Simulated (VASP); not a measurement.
Consider the following.

```yaml
crystal:
  lattice:
    - [1.13012, -1.95743, 0.00000]
    - [1.13012, 1.95743, 0.00000]
    - [0.00000, 0.00000, 3.55096]
  atoms:
    - { symbol: Be, position: [0.33333, 0.66667, 0.25000] }
    - { symbol: Be, position: [0.66667, 0.33333, 0.75000] }
```

These are PBEsol GGA, VASP's PBE PAW potentials (set 64) (plane waves; VASP 6.6.1) values and carry that method's errors. Settings: 480 eV cut-off, 24×24×12 Γ-centred mesh, first-order Methfessel-Paxton smearing of 0.10 eV, potentials Be.

Each row applies one change to this cell, which was relaxed at other settings and keeps the small stress of the first row; at a fixed cut-off the stress holds a Pulay part, so it need not integrate to ΔE exactly. Stress is in GPa, positive when the cell is compressed.

| change | ΔE (meV/atom) | σxx | σyy | σzz | largest shear component, with its sign (GPa) | largest force (eV/Å) |
|---|---|---|---|---|---|---|
| none | 0.0 | -0.08 | -0.08 | 0.49 | 0.00 | 0.000 |
| uniaxial strain of +0.5 % along z | 0.1 | -0.15 | -0.15 | -1.38 | 0.00 | 0.000 |
| uniaxial strain of -0.5 % along z | 0.3 | 0.03 | 0.03 | 2.37 | 0.00 | 0.000 |
| uniaxial strain of +1.0 % along z | 0.7 | -0.22 | -0.22 | -3.20 | 0.00 | 0.000 |
| uniaxial strain of -1.0 % along z | 1.2 | 0.13 | 0.13 | 4.32 | 0.00 | 0.000 |
| uniaxial strain of +1.5 % along z | 1.7 | -0.28 | -0.28 | -4.97 | 0.00 | 0.000 |
| uniaxial strain of -1.5 % along z | 2.5 | 0.19 | 0.19 | 6.40 | 0.00 | 0.000 |
| uniaxial strain of +2.0 % along z | (withheld) | (withheld) | (withheld) | (withheld) | (withheld) | (withheld) |
| uniaxial strain of -2.0 % along z | 4.3 | 0.25 | 0.25 | 8.55 | 0.00 | 0.000 |
| uniaxial strain of +2.5 % along z | (withheld) | (withheld) | (withheld) | (withheld) | (withheld) | (withheld) |
| uniaxial strain of -2.5 % along z | 6.7 | 0.38 | 0.38 | 10.64 | 0.00 | 0.000 |
| uniaxial strain of +3.0 % along z | 7.2 | -0.40 | -0.40 | -10.05 | 0.00 | 0.000 |
| uniaxial strain of -3.0 % along z | 9.5 | 0.55 | 0.55 | 12.72 | 0.00 | 0.000 |

Fill in the missing entries.

- uniaxial strain of +2.0 % along z, ΔE (meV/atom): 3.1
- uniaxial strain of +2.0 % along z, σxx: -0.34
- uniaxial strain of +2.0 % along z, σyy: -0.34
- uniaxial strain of +2.0 % along z, σzz: -6.70
- uniaxial strain of +2.0 % along z, largest shear component, with its sign (GPa): 0.00
- uniaxial strain of +2.0 % along z, largest force (eV/Å): 0.000
- uniaxial strain of +2.5 % along z, ΔE (meV/atom): 5.0
- uniaxial strain of +2.5 % along z, σxx: -0.37
- uniaxial strain of +2.5 % along z, σyy: -0.37
- uniaxial strain of +2.5 % along z, σzz: -8.40
- uniaxial strain of +2.5 % along z, largest shear component, with its sign (GPa): 0.00
- uniaxial strain of +2.5 % along z, largest force (eV/Å): 0.000

Failed runs are left out, and for metals the shear rows, which the mesh's noise covers.

The compound is Be in the hcp structure.
